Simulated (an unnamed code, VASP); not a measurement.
# GaN ((6,0) GaN nanotube): VASP beside the unnamed code, part 2 of 2

Wanted: the spread between two codes on one cell, functional and k mesh. Of the first pair: The structure shown is the start of the unnamed-code relaxation below; VASP solves that cell, so the two are compared at the walk's first step.

VASP 6.6.1 and the unnamed code.

So far: The structure; the unnamed code: relaxation, PBE.

### Step 3. VASP: single point, PBE, start cell, pair 1

Level of this step: PBE; plane waves and PAW (Ga_d, N) (VASP).

The same cell, functional, mesh and smearing now go to VASP, with its own data sets.

Lines of VASP's logs that name or quote its potential files are left out.

Input file INCAR:

```
SYSTEM = GaN
PREC = Accurate
ENCUT = 520
EDIFF = 1E-06
NELM = 120
ISMEAR = -1
SIGMA = 0.05
LREAL = .FALSE.
ALGO = Normal
GGA = PE
NBANDS = 133
LORBIT = 11
LWAVE = .FALSE.
LCHARG = .FALSE.
ISIF = 2
LASPH = .TRUE.
GGA_COMPAT = .FALSE.
EFERMI = MIDGAP
KPAR = 4
```

Input file POSCAR:

```
GaN
1.0
   12.9200000000      0.0000000000      0.0000000000
    0.0000000000     12.9200000000      0.0000000000
    0.0000000000      0.0000000000      5.5500000000
Ga N
12 12
Direct
    0.2631578561      0.4999903251      0.0000000000
    0.3815741100      0.7050932276      0.0000000000
    0.3815741100      0.2948874226      0.0000000000
    0.6184065403      0.7050932276      0.0000000000
    0.6184065403      0.2948874226      0.0000000000
    0.7368227942      0.4999903251      0.0000000000
    0.2948874226      0.6184065403      0.5000000000
    0.2948874226      0.3815741100      0.5000000000
    0.4999903251      0.7368227942      0.5000000000
    0.4999903251      0.2631578561      0.5000000000
    0.7050932276      0.6184065403      0.5000000000
    0.7050932276      0.3815741100      0.5000000000
    0.2631578561      0.4999903251      0.3333333333
    0.3815741100      0.7050932276      0.3333333333
    0.3815741100      0.2948874226      0.3333333333
    0.6184065403      0.7050932276      0.3333333333
    0.6184065403      0.2948874226      0.3333333333
    0.7368227942      0.4999903251      0.3333333333
    0.2948874226      0.6184065403      0.8333333333
    0.2948874226      0.3815741100      0.8333333333
    0.4999903251      0.7368227942      0.8333333333
    0.4999903251      0.2631578561      0.8333333333
    0.7050932276      0.6184065403      0.8333333333
    0.7050932276      0.3815741100      0.8333333333
```

Input file KPOINTS:

```
Automatic mesh
0
Gamma
1 1 15
0 0 0
```

The projector-augmented-wave data sets are Ga_d and N (PBE family, release 64).

Run with:

```sh
mpirun -np 4 vasp_std
```

Numbers of over 12 decimals in the logs are rounded to 6 here.

The log of the run:

```text
[banner, memory and clock lines left out]
running    4 mpi-ranks, on    1 nodes
 distrk:  each k-point on    1 cores,    4 groups
 distr:  one band on    1 cores,    1 groups

 POSCAR found type information on POSCAR GaN
 POSCAR found :  2 types and      24 ions
|                                                                             |
|               ----> ADVICE to this user running VASP <----                  |
|                                                                             |
|     You have a (more or less) 'large supercell' and for larger cells it     |
|     might be more efficient to use real-space projection operators.         |
|     Therefore, try LREAL= Auto in the INCAR file.                           |
|     Mind: For very accurate calculation, you might also keep the            |
|     reciprocal projection scheme (i.e. LREAL=.FALSE.).                      |
|                                                                             |

 LDA part: xc-table for (Slater+PW92), standard interpolation
 POSCAR, INCAR and KPOINTS ok, starting setup
 FFT: planning ... GRIDC
 FFT: planning ... GRID_SOFT
 FFT: planning ... GRID
 WAVECAR not read
 entering main loop
       N       E                     dE             d eps       ncg     rms          rms(c)
DAV:   1     0.265008739134E+04    0.26501E+04   -0.93200E+04  2200   0.192E+03
DAV:   2     0.494645173645E+03   -0.21554E+04   -0.20489E+04  2448   0.524E+02
DAV:   3    -0.802894322162E+02   -0.57493E+03   -0.55546E+03  2872   0.224E+02
DAV:   4    -0.163261716821E+03   -0.82972E+02   -0.81293E+02  2640   0.792E+01
DAV:   5    -0.170592530424E+03   -0.73308E+01   -0.73040E+01  3288   0.262E+01    0.311E+01
DAV:   6    -0.132697258119E+03    0.37895E+02   -0.12411E+02  3747   0.686E+01    0.827E+00
DAV:   7    -0.134491203546E+03   -0.17939E+01   -0.26192E+01  2448   0.152E+01    0.802E+00
DAV:   8    -0.134020872877E+03    0.47033E+00   -0.28134E+00  3200   0.120E+01    0.288E+00
DAV:   9    -0.133729971947E+03    0.29090E+00   -0.86781E-01  2888   0.594E+00    0.142E+00
DAV:  10    -0.133761579845E+03   -0.31608E-01   -0.19394E-01  2392   0.330E+00    0.702E-01
DAV:  11    -0.133758648727E+03    0.29311E-02   -0.90815E-02  2496   0.444E+00    0.591E-01
DAV:  12    -0.133757799062E+03    0.84967E-03   -0.33059E-02  2984   0.197E+00    0.508E-01
DAV:  13    -0.133761430196E+03   -0.36311E-02   -0.69063E-03  2672   0.100E+00    0.112E-01
DAV:  14    -0.133764339875E+03   -0.29097E-02   -0.82853E-03  3072   0.516E-01    0.147E-01
DAV:  15    -0.133766186228E+03   -0.18464E-02   -0.40012E-03  2864   0.620E-01    0.519E-02
DAV:  16    -0.133767632859E+03   -0.14466E-02   -0.54459E-04  2472   0.421E-01    0.168E-02
DAV:  17    -0.133768530760E+03   -0.89790E-03   -0.31043E-04  2992   0.181E-01    0.239E-02
DAV:  18    -0.133768800241E+03   -0.26948E-03   -0.83835E-05  2360   0.692E-02    0.174E-02
DAV:  19    -0.133768810084E+03   -0.98435E-05   -0.26152E-05  3032   0.193E-02    0.877E-03
DAV:  20    -0.133768811410E+03   -0.13258E-05   -0.25949E-06  1872   0.260E-02    0.163E-03
DAV:  21    -0.133768813384E+03   -0.19735E-05   -0.13286E-06  1736   0.182E-02    0.144E-03
DAV:  22    -0.133768814882E+03   -0.14987E-05   -0.18151E-06  1600   0.831E-03    0.142E-03
DAV:  23    -0.133768815380E+03   -0.49790E-06   -0.29053E-07  1656   0.419E-03
   1 F= -.13376882E+03 E0= -.13376882E+03  d E =-.392409E-07
```

Hardware: 4 MPI ranks of Intel Xeon Platinum 8488C (Sapphire Rapids), shared host.

Parts of OUTCAR (step 3):

```text
ion  position               nearest neighbor table
   1  0.263  0.500  0.000-  20 1.83  19 1.83  13 1.85
   2  0.382  0.705  0.000-  19 1.83  21 1.83  14 1.85
   3  0.382  0.295  0.000-  20 1.83  22 1.83  15 1.85
   4  0.618  0.705  0.000-  23 1.83  21 1.83  16 1.85
   5  0.618  0.295  0.000-  24 1.83  22 1.83  17 1.85
   6  0.737  0.500  0.000-  24 1.83  23 1.83  18 1.85
   7  0.295  0.618  0.500-  14 1.83  13 1.83  19 1.85
   8  0.295  0.382  0.500-  15 1.83  13 1.83  20 1.85
   9  0.500  0.737  0.500-  14 1.83  16 1.83  21 1.85
  10  0.500  0.263  0.500-  15 1.83  17 1.83  22 1.85
  11  0.705  0.618  0.500-  16 1.83  18 1.83  23 1.85
  12  0.705  0.382  0.500-  17 1.83  18 1.83  24 1.85
  13  0.263  0.500  0.333-   8 1.83   7 1.83   1 1.85
  14  0.382  0.705  0.333-   7 1.83   9 1.83   2 1.85
  15  0.382  0.295  0.333-   8 1.83  10 1.83   3 1.85
  16  0.618  0.705  0.333-  11 1.83   9 1.83   4 1.85
  17  0.618  0.295  0.333-  12 1.83  10 1.83   5 1.85
  18  0.737  0.500  0.333-  12 1.83  11 1.83   6 1.85
  19  0.295  0.618  0.833-   2 1.83   1 1.83   7 1.85
  20  0.295  0.382  0.833-   3 1.83   1 1.83   8 1.85
  21  0.500  0.737  0.833-   2 1.83   4 1.83   9 1.85
  22  0.500  0.263  0.833-   3 1.83   5 1.83  10 1.85
  23  0.705  0.618  0.833-   4 1.83   6 1.83  11 1.85
  24  0.705  0.382  0.833-   5 1.83   6 1.83  12 1.85

  LATTYP: Found a simple tetragonal cell.
 ALAT       =    12.9200000000
 C/A-ratio  =     0.4295665635

 Subroutine GETGRP returns: Found  8 space group operations
 (whereof  1 operations were pure point group operations)

The static configuration has the point symmetry C_1 .
 The point group associated with its full space group is C_4v.

 Found      8 irreducible k-points:

   k-points           NKPTS =      8   k-points in BZ     NKDIM =      8   number of bands    NBANDS=    133

   dimension x,y,z NGX =    96 NGY =   96 NGZ =   42
   dimension x,y,z NGXF=   192 NGYF=  192 NGZF=   84

   ENCUT  =  520.0 eV  38.22 Ry    6.18 a.u.  24.02 24.02 10.32*2*pi/ulx,y,z

   NELECT =     216.0000    total number of electrons

 k-points in reciprocal lattice and weights: Automatic mesh
   0.00000000  0.00000000  0.00000000       0.067
   0.00000000  0.00000000  0.06666667       0.133
   0.00000000  0.00000000  0.13333333       0.133
   0.00000000  0.00000000  0.20000000       0.133
   0.00000000  0.00000000  0.26666667       0.133
   0.00000000  0.00000000  0.33333333       0.133
   0.00000000  0.00000000  0.40000000       0.133
   0.00000000  0.00000000  0.46666667       0.133

 average (electrostatic) potential at core
       1 -71.0333       2 -71.0330       3 -71.0330       4 -71.0330       5 -71.0330
       6 -71.0333       7 -71.0330       8 -71.0330       9 -71.0333      10 -71.0333
      11 -71.0330      12 -71.0330      13 -69.2509      14 -69.2511      15 -69.2511
      16 -69.2511      17 -69.2511      18 -69.2509      19 -69.2511      20 -69.2511
      21 -69.2509      22 -69.2509      23 -69.2511      24 -69.2511

 E-fermi :  -1.1741

 k-point     1 :       0.0000    0.0000    0.0000
  band No.  band energies     occupation
    ...
    104      -2.4776      2.00000
    105      -2.3335      2.00000
    106      -2.3335      2.00000
    107      -2.0511      2.00000
    108      -2.0479      2.00000
    109      -0.3770      0.00000
    110       0.9190      0.00000
    111       0.9291      0.00000
    112       0.9291      0.00000
    113       1.7193      0.00000
    ...

 k-point     2 :       0.0000    0.0000    0.0667
  band No.  band energies     occupation
    ...
    104      -2.5023      2.00000
    105      -2.3310      2.00000
    106      -2.3310      2.00000
    107      -2.0676      2.00000
    108      -2.0643      2.00000
    109      -0.2895      0.00000
    110       0.9298      0.00000
    111       0.9583      0.00000
    112       0.9583      0.00000
    113       1.7233      0.00000
    ...

 k-point     3 :       0.0000    0.0000    0.1333
  band No.  band energies     occupation
    ...
    104      -2.5746      2.00000
    105      -2.3238      2.00000
    106      -2.3238      2.00000
    107      -2.1159      2.00000
    108      -2.1125      2.00000
    109      -0.0731      0.00000
    110       0.9608      0.00000
    111       1.0450      0.00000
    112       1.0450      0.00000
    113       1.7360      0.00000
    ...

  Total       13.1075105     13.1075105      4.3873098      0.0000000      0.0000000      0.0000000
  in kB       22.6679781     22.6679781      7.5873632      0.0000000      0.0000000      0.0000000
  external PRESSURE =      17.6411065 kB  Pullay stress =       0.0000000 kB

  energy-cutoff  :      520.00
  volume of cell :      926.44
      direct lattice vectors                 reciprocal lattice vectors
    12.920000000  0.000000000  0.000000000     0.077399381  0.000000000  0.000000000
     0.000000000 12.920000000  0.000000000     0.000000000  0.077399381  0.000000000
     0.000000000  0.000000000  5.550000000     0.000000000  0.000000000  0.180180180

 POSITION                                       TOTAL-FORCE (eV/Angst)
 -----------------------------------------------------------------------------------
      3.40000      6.45988      0.00000         0.250105      0.000000      0.410308
      4.92994      9.10980      0.00000         0.123259     -0.215625      0.409033
      4.92994      3.80995      0.00000         0.123259      0.215625      0.409033
      7.98981      9.10980      0.00000        -0.123259     -0.215625      0.409033
      7.98981      3.80995      0.00000        -0.123259      0.215625      0.409033
      9.51975      6.45988      0.00000        -0.250105      0.000000      0.410308
      3.80995      7.98981      2.77500         0.215625     -0.123259      0.409033
      3.80995      4.92994      2.77500         0.215625      0.123259      0.409033
      6.45988      9.51975      2.77500         0.000000     -0.250105      0.410308
      6.45988      3.40000      2.77500         0.000000      0.250105      0.410308
      9.10980      7.98981      2.77500        -0.215625     -0.123259      0.409033
      9.10980      4.92994      2.77500        -0.215625      0.123259      0.409033
      3.40000      6.45988      1.85000        -0.971845      0.000000     -0.409684
      4.92994      9.10980      1.85000        -0.486151      0.842681     -0.409346
      4.92994      3.80995      1.85000        -0.486151     -0.842681     -0.409346
      7.98981      9.10980      1.85000         0.486151      0.842681     -0.409346
      7.98981      3.80995      1.85000         0.486151     -0.842681     -0.409346
      9.51975      6.45988      1.85000         0.971845      0.000000     -0.409684
      3.80995      7.98981      4.62500        -0.842681      0.486151     -0.409346
      3.80995      4.92994      4.62500        -0.842681     -0.486151     -0.409346
      6.45988      9.51975      4.62500        -0.000000      0.971845     -0.409684
      6.45988      3.40000      4.62500        -0.000000     -0.971845     -0.409684
      9.10980      7.98981      4.62500         0.842681      0.486151     -0.409346
      9.10980      4.92994      4.62500         0.842681     -0.486151     -0.409346
 -----------------------------------------------------------------------------------
    total drift:                                0.000004     -0.000007      0.001926

  FREE ENERGIE OF THE ION-ELECTRON SYSTEM (eV)
  ---------------------------------------------------
  free  energy   TOTEN  =      -133.7688153803 eV

  energy  without entropy=     -133.7688153410  energy(sigma->0) =     -133.76881536

 total charge
# of ion       s       p       d       tot
------------------------------------------
    1        0.841   0.920  10.173  11.934
    2        0.841   0.920  10.173  11.934
    3        0.841   0.920  10.173  11.934
    4        0.841   0.920  10.173  11.934
    5        0.841   0.920  10.173  11.934
    6        0.841   0.920  10.173  11.934
    7        0.841   0.920  10.173  11.934
    8        0.841   0.920  10.173  11.934
    9        0.841   0.920  10.173  11.934
   10        0.841   0.920  10.173  11.934
   11        0.841   0.920  10.173  11.934
   12        0.841   0.920  10.173  11.934
   13        1.223   2.524   0.000   3.747
   14        1.223   2.524   0.000   3.747
   15        1.223   2.524   0.000   3.747
   16        1.223   2.524   0.000   3.747
   17        1.223   2.524   0.000   3.747
   18        1.223   2.524   0.000   3.747
   19        1.223   2.524   0.000   3.747
   20        1.223   2.524   0.000   3.747
   21        1.223   2.524   0.000   3.747
   22        1.223   2.524   0.000   3.747
   23        1.223   2.524   0.000   3.747
   24        1.223   2.524   0.000   3.747
--------------------------------------------------
tot         24.771  41.325 122.076 188.171

[... 3 further parts left out ...]
```

### Step 4. Comparison

Known differences besides the potentials themselves: the cutoff is 420 eV in the unnamed code and 520 eV in VASP. Total energies have different zeros and are not compared.

Forces on 7 of the 24 atoms, those with the largest forces and the largest differences (eV/Å; atoms numbered as in POSCAR):

```
atom         unnamed x, y, z            VASP x, y, z
 N14   -0.492, 0.852, -0.414   -0.486, 0.843, -0.409
 N15  -0.492, -0.852, -0.414  -0.486, -0.843, -0.409
 N16    0.492, 0.852, -0.414    0.486, 0.843, -0.409
 N19   -0.852, 0.492, -0.414   -0.843, 0.486, -0.409
 N20  -0.852, -0.492, -0.414  -0.843, -0.486, -0.409
 N23    0.852, 0.492, -0.414    0.843, 0.486, -0.409
 N24   0.852, -0.492, -0.414   0.843, -0.486, -0.409
```

The forces differ by 6.3 meV/Å r.m.s., which is 1.3 % of the r.m.s. force of 0.473 eV/Å (both taken over all components).

### Step 5. The unnamed code: relaxation, PBE

This run makes the geometry at which the two programs are then compared. The cell compared in this pair holds 917.41 Å³, against 926.44 Å³ for the pair before.

The structure compared here is the end of the unnamed-code relaxation.

This is the run of step 2 again, met here at its other cell.

### Step 6. VASP: single point, PBE, cell relaxed in part, pair 2

The same cell, functional, mesh and smearing now go to VASP, with its own data sets.

INCAR: that of step 3 with these lines changed.

```diff
@@ -2,3 +2,3 @@
 PREC = Accurate
-ENCUT = 520
+ENCUT = 600
 EDIFF = 1E-06
```

Input file POSCAR:

```
GaN
1.0
   12.9200000000      0.0000000000      0.0000000000
    0.0000000000     12.9200000000      0.0000000000
    0.0000000000      0.0000000000      5.4958975840
Ga N
12 12
Direct
    0.2621000310      0.4999903538      0.9981518008
    0.3810174816      0.7060514152      0.9981458135
    0.3810174816      0.2939292924      0.9981458135
    0.6189632260      0.7060514152      0.9981458135
    0.6189632260      0.2939292924      0.9981458135
    0.7378806766      0.4999903538      0.9981518008
    0.2939292924      0.6189632260      0.4981458135
    0.2939292924      0.3810174816      0.4981458135
    0.4999903538      0.7378806766      0.4981518008
    0.4999903538      0.2621000310      0.4981518008
    0.7060514152      0.6189632260      0.4981458135
    0.7060514152      0.3810174816      0.4981458135
    0.2484617234      0.4999903538      0.3351788535
    0.3742045736      0.7178573340      0.3351888588
    0.3742045736      0.2821233737      0.3351888588
    0.6257761340      0.7178573340      0.3351888588
    0.6257761340      0.2821233737      0.3351888588
    0.7515189843      0.4999903538      0.3351788535
    0.2821233737      0.6257761340      0.8351888588
    0.2821233737      0.3742045736      0.8351888588
    0.4999903538      0.7515189843      0.8351788535
    0.4999903538      0.2484617234      0.8351788535
    0.7178573340      0.6257761340      0.8351888588
    0.7178573340      0.3742045736      0.8351888588
```

KPOINTS is that of step 3.

Run with:

```sh
mpirun -np 4 vasp_std
```

The log of the run:

```text
[banner, memory and clock lines left out]
running    4 mpi-ranks, on    1 nodes
[...]
[... a notice as in an earlier step ...]

 LDA part: xc-table for (Slater+PW92), standard interpolation
 POSCAR, INCAR and KPOINTS ok, starting setup
[...]
entering main loop
       N       E                     dE             d eps       ncg     rms          rms(c)
DAV:   1     0.277577851233E+04    0.27758E+04   -0.99588E+04  2232   0.210E+03
DAV:   2     0.613970946793E+03   -0.21618E+04   -0.20601E+04  2272   0.573E+02
DAV:   3    -0.456013116656E+02   -0.65957E+03   -0.62630E+03  2888   0.238E+02
DAV:   4    -0.159489632564E+03   -0.11389E+03   -0.11176E+03  2712   0.881E+01
[...]
DAV:  19    -0.134819392157E+03   -0.13986E-03   -0.64419E-05  2633   0.505E-02    0.689E-03
DAV:  20    -0.134819405143E+03   -0.12986E-04   -0.22819E-05  2598   0.806E-02    0.580E-03
DAV:  21    -0.134819405381E+03   -0.23787E-06   -0.95335E-06  2504   0.232E-02
   1 F= -.13481941E+03 E0= -.13481941E+03  d E =-.111897E-07
```

OUTCAR, selected parts (step 6):

```text
  Total       -0.7034508     -0.7034508     -0.9505138      0.0000000      0.0000000      0.0000000
  in kB       -1.2285156     -1.2285156     -1.6599895      0.0000000      0.0000000      0.0000000
  external PRESSURE =      -1.3723402 kB  Pullay stress =       0.0000000 kB

 POSITION                                       TOTAL-FORCE (eV/Angst)
 -----------------------------------------------------------------------------------
      3.38633      6.45988      5.48574        -0.001723     -0.000000      0.009409
      4.92275      9.12218      5.48571        -0.001001      0.001511      0.009807
      4.92275      3.79757      5.48571        -0.001001     -0.001511      0.009807
      7.99700      9.12218      5.48571         0.001001      0.001511      0.009807
      7.99700      3.79757      5.48571         0.001001     -0.001511      0.009807
      9.53342      6.45988      5.48574         0.001723     -0.000000      0.009409
      3.79757      7.99700      2.73776        -0.001511      0.001001      0.009807
      3.79757      4.92275      2.73776        -0.001511     -0.001001      0.009807
      6.45988      9.53342      2.73779         0.000000      0.001723      0.009409
      6.45988      3.38633      2.73779         0.000000     -0.001723      0.009409
      9.12218      7.99700      2.73776         0.001511      0.001001      0.009807
      9.12218      4.92275      2.73776         0.001511     -0.001001      0.009807
      3.21013      6.45988      1.84211         0.008672     -0.000000     -0.009630
      4.83472      9.27472      1.84216         0.004173     -0.007375     -0.009697
[...]
-----------------------------------------------------------------------------------
    total drift:                               -0.000001     -0.000001     -0.000196

  FREE ENERGIE OF THE ION-ELECTRON SYSTEM (eV)
  ---------------------------------------------------
  free  energy   TOTEN  =      -134.8194053810 eV

  energy  without entropy=     -134.8194053698  energy(sigma->0) =     -134.81940538

[... 1 part as in an earlier step ...]

[... 2 further parts left out ...]
[key lines of the parts left out:]
E-fermi :  -1.4161
```

### Step 7. Differences

What differs besides the data sets and the points named for the pairs above, as far as they apply: the cutoff is 420 eV in the unnamed code and 600 eV in VASP; the unnamed code's pressure holds a Pulay correction, VASP's none. Total energies have different zeros and are not compared.

Compared:

| quantity | unnamed code | VASP | difference |
| --- | --- | --- | --- |
| pressure (GPa) | 0.00 | -0.14 | +0.13 |
| gap on the k mesh (eV) | 1.810 | 1.807 | +0.003 |

The largest component of a force difference here is 10 meV/Å. A gap on the mesh is an upper bound, since the band edges may lie between its points.

### Step 8. Summary of results

| Item | Value |
| --- | --- |
| r.m.s. force difference (single point, PBE, start cell, pair 1) | 1.3 % of the r.m.s. force |
| difference in gap on the k mesh (single point, PBE, cell relaxed in part, pair 2) | 0.0027 eV |
| r.m.s. force difference (single point, PBE, cell relaxed in part, pair 2) | 6.1 meV/Å |

What this shows: The r.m.s. force difference is 6.1 meV/Å (single point, PBE, cell relaxed in part, pair 2), within the 12 meV/Å picked in this series as the mark of a large difference. Such differences can come from data sets, numerical settings and the points named under the comparisons, not from the functional's error against experiment.

[Lines on the potential files, build, host, timing and source positions are cut from VASP's logs without a mark.]

[Logs are printed without paths, hosts, clocks, repeated set-up lines and the standing remarks that a program may print on its own settings, such as how far it seeks lower states.]

[Hosts, paths, dates, database ids (printed as entryN), source tags and the programs' standing remarks are cut or masked in the printed files.]

[VASP runs that did not converge can be left out without a line of their own.]
